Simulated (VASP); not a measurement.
All values below come from PBEsol GGA, VASP's PBE PAW potentials (set 64) (plane waves; VASP).

A VASP calculation is set up with these files.

INCAR:
```
SYSTEM = InSb
PREC = Accurate
ENCUT = 500
EDIFF = 1E-6
NELM = 100
ALGO = Normal
LREAL = .FALSE.
LASPH = .TRUE.
ISMEAR = 0
SIGMA = 0.05
GGA = PS
LMAXMIX = 4
LWAVE = .FALSE.
LCHARG = .FALSE.
IBRION = 2
ISIF = 3
NSW = 40
EDIFFG = -0.02
PSTRESS = 200
```

### POSCAR
```
InSb
1
   -0.0000000000     2.9959045860     2.9959045860
    2.9959045860    -0.0000000000     2.9959045860
    2.9959045860     2.9959045860    -0.0000000000
In Sb
1 1
Direct
  0.0000000000   1.0000000000   0.0000000000
  0.2500000000   0.2500000000   0.2500000000
```

### KPOINTS
```
Automatic mesh
0
Gamma
8 8 8
0 0 0
```

POTCAR, in this order: In_d Sb (PBE.64 set). Program: vasp_std.

Task: Estimate the energy per atom (σ→0), without the pressure–volume term.

Result: 
| Quantity | Result |
|---|---|
| energy per atom (σ→0) | -3.466 eV/atom |

**OSZICAR**
```
...
       N       E                     dE             d eps       ncg     rms          rms(c)
DAV:   1    -0.693203020470E+01   -0.16030E-01   -0.20317E-02   944   0.322E+00    0.189E-01
DAV:   2    -0.693131420943E+01    0.71600E-03   -0.15662E-03   924   0.103E+00    0.653E-02
DAV:   3    -0.693119520889E+01    0.11900E-03   -0.32800E-04  1014   0.427E-01    0.387E-02
DAV:   4    -0.693119124799E+01    0.39609E-05   -0.14157E-05   779   0.392E-02    0.265E-02
DAV:   5    -0.693118675621E+01    0.44918E-05   -0.26638E-06   831   0.163E-02    0.109E-02
DAV:   6    -0.693118581068E+01    0.94554E-06   -0.31157E-07   382   0.682E-03
   3 F= -.22451506E+00 E0= -.22451506E+00  d E =-.181073E-04
```

The compound is InSb in the zinc blende structure. This run relaxes it under an external pressure of 20 GPa, where the structure is hypothetical: real InSb turns into denser, metallic phases at far lower pressure. F and E0 in the last line of OSZICAR include the pressure–volume term, while the energy in the table doesn't. Symmetry was kept, so distortions that lower it aren't found.
